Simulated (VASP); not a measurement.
Data:

```
C63Ge
1.0
    7.14656     0.00000     0.00000
    0.00000     7.14656     0.00000
    0.00000     0.00000     7.14656
C Ge
63 1
Direct
  0.50000   0.00000   0.00000
  0.62500   0.12500   0.12500
  0.75000   0.25000   0.00000
  0.87500   0.37500   0.12500
  0.75000   0.00000   0.25000
  0.87500   0.12500   0.37500
  0.00000   0.00000   0.00000
  0.12500   0.12500   0.12500
  0.25000   0.25000   0.00000
  0.37883   0.37568   0.12021
  0.50000   0.50000   0.00000
  0.62804   0.61821   0.12518
  0.75000   0.75000   0.00000
  0.87500   0.87500   0.12500
  0.25000   0.00000   0.25000
  0.37977   0.12648   0.37437
  0.50284   0.25689   0.25192
  0.61825   0.36995   0.37704
  0.74306   0.49400   0.25096
  0.87737   0.62987   0.37156
  0.50000   0.00000   0.50000
  0.63193   0.11939   0.62916
  0.74404   0.24695   0.49419
  0.88074   0.37812   0.62899
  0.75000   0.00000   0.75000
  0.87500   0.12500   0.87500
  0.00000   0.50000   0.00000
  0.12500   0.62500   0.12500
  0.25000   0.75000   0.00000
  0.37500   0.87500   0.12500
  0.00000   0.25000   0.25000
  0.12594   0.37515   0.37509
  0.24943   0.50061   0.25107
  0.36849   0.62077   0.37168
  0.50209   0.75670   0.25303
  0.62767   0.87469   0.37694
  0.00000   0.00000   0.50000
  0.12500   0.12500   0.62500
  0.24331   0.24455   0.49643
  0.37997   0.36814   0.61974
  0.62900   0.62082   0.62419
  0.75455   0.74935   0.50148
  0.87500   0.87500   0.62500
  0.25000   0.00000   0.75000
  0.37500   0.12500   0.87500
  0.50564   0.25027   0.75613
  0.62480   0.37055   0.87043
  0.74728   0.49633   0.74862
  0.87500   0.62500   0.87500
  0.00000   0.75000   0.25000
  0.12500   0.87500   0.37500
  0.00000   0.50000   0.50000
  0.11823   0.63087   0.62143
  0.24605   0.74825   0.49908
  0.37062   0.87265   0.62868
  0.00000   0.25000   0.75000
  0.12500   0.37500   0.87500
  0.24367   0.49710   0.74365
  0.38080   0.62549   0.87530
  0.50527   0.75571   0.74933
  0.62500   0.87500   0.87500
  0.00000   0.75000   0.75000
  0.12500   0.87500   0.87500
  0.49707   0.50056   0.49459
```
Cell charge -2.

Computed with PBE GGA, VASP's PBE PAW potentials (set 64) (plane waves; VASP 6.6.1). Settings: PREC = Normal, LREAL = Auto, ISYM = 0, NELECT = 258.0, EDIFF = 1E-5, 400 eV cut-off, 1×1×1 Γ-centred mesh, Gaussian smearing of 0.050 eV, potentials C Ge.

At this cut-off the stress carries a Pulay error, which pulls relaxed volumes low. The cell is charged, with a uniform compensating background. The supercell is sampled at Γ alone, which is coarse: total energies, pressure and levels can be off, energies of defects by several tenths of an eV.

Task: The ions are relaxed. Predict the relaxed structure.

Result: 
```
C63Ge
1.0
    7.14656     0.00000     0.00000
    0.00000     7.14656     0.00000
    0.00000     0.00000     7.14656
C Ge
63 1
Direct
  0.50006   0.99957   0.99977
  0.62559   0.12122   0.12131
  0.74969   0.24732   0.99720
  0.87880   0.37630   0.12285
  0.74969   0.99714   0.24738
  0.87880   0.12285   0.37639
  0.00000   0.99959   0.99968
  0.12765   0.12338   0.12351
  0.25041   0.24726   0.00222
  0.37571   0.37282   0.12385
  0.50007   0.49960   0.99970
  0.62445   0.62637   0.12378
  0.74969   0.75192   0.00216
  0.87247   0.87580   0.12348
  0.25045   0.00208   0.24747
  0.37576   0.12375   0.37301
  0.50229   0.24384   0.24394
  0.64645   0.35543   0.35544
  0.75742   0.49499   0.24433
  0.87689   0.62443   0.37476
  0.50009   0.99961   0.49977
  0.62440   0.12378   0.62648
  0.75744   0.24436   0.49500
  0.87692   0.37480   0.62445
  0.74965   0.00217   0.75199
  0.87243   0.12343   0.87588
  0.00007   0.49957   0.99962
  0.12137   0.62284   0.12291
  0.25041   0.75186   0.99725
  0.37458   0.87796   0.12136
  0.00006   0.25022   0.25028
  0.12329   0.37475   0.37481
  0.24282   0.50417   0.24436
  0.35384   0.64372   0.35545
  0.49795   0.75535   0.24390
  0.62442   0.87550   0.37298
  0.00009   0.99961   0.49967
  0.12137   0.12284   0.62300
  0.24281   0.24431   0.50437
  0.35381   0.35536   0.64394
  0.64636   0.64389   0.64397
  0.75730   0.75494   0.50431
  0.87873   0.87642   0.62297
  0.25043   0.99706   0.75209
  0.37455   0.12112   0.87818
  0.49789   0.24377   0.75556
  0.62440   0.37285   0.87555
  0.75731   0.50428   0.75497
  0.87874   0.62291   0.87642
  0.00010   0.74894   0.25028
  0.12143   0.87634   0.37641
  0.00008   0.49958   0.49957
  0.12325   0.62440   0.62448
  0.24285   0.75481   0.49506
  0.37575   0.87545   0.62652
  0.00011   0.25026   0.74902
  0.12137   0.37627   0.87644
  0.24278   0.49491   0.75496
  0.37572   0.62635   0.87559
  0.50221   0.75540   0.75557
  0.62552   0.87804   0.87814
  0.00000   0.74898   0.74904
  0.12759   0.87574   0.87592
  0.50012   0.49955   0.49974
```
Cell charge -2.

Task: How much energy does the relaxation gain?

Result: The energy (σ→0) changes by -161.4 meV/atom, in 24 ionic steps.

```csv
step,E(σ→0) (eV),max force (eV/Å),pressure (GPa),volume (Å³)
1,-526.0988,21.371,35.19,365.00
2,-510.1660,14.322,36.23,365.00
3,-534.3322,6.034,27.18,365.00
4,-534.7868,3.965,27.42,365.00
5,-534.8478,3.547,27.66,365.00
6,-534.4849,5.342,29.02,365.00
7,-536.1067,1.529,27.40,365.00
8,-536.1236,2.733,27.75,365.00
9,-536.3144,0.562,27.45,365.00
10,-536.3532,0.489,27.29,365.00
11,-536.3623,0.270,27.32,365.00
12,-536.3807,0.219,27.38,365.00
13,-536.3810,0.229,27.39,365.00
14,-536.3964,0.259,27.39,365.00
15,-536.3994,0.289,27.41,365.00
16,-536.4129,0.184,27.37,365.00
17,-536.4135,0.199,27.36,365.00
18,-536.4223,0.144,27.35,365.00
19,-536.4231,0.146,27.35,365.00
20,-536.4265,0.060,27.34,365.00
21,-536.4266,0.063,27.33,365.00
22,-536.4275,0.040,27.34,365.00
23,-536.4275,0.036,27.34,365.00
24,-536.4277,0.019,27.34,365.00
```

The cell is a supercell with a defect, built from C (diamond): Ge_C, charge -2. The run is not spin-polarised, so no state with unpaired spins was tried.
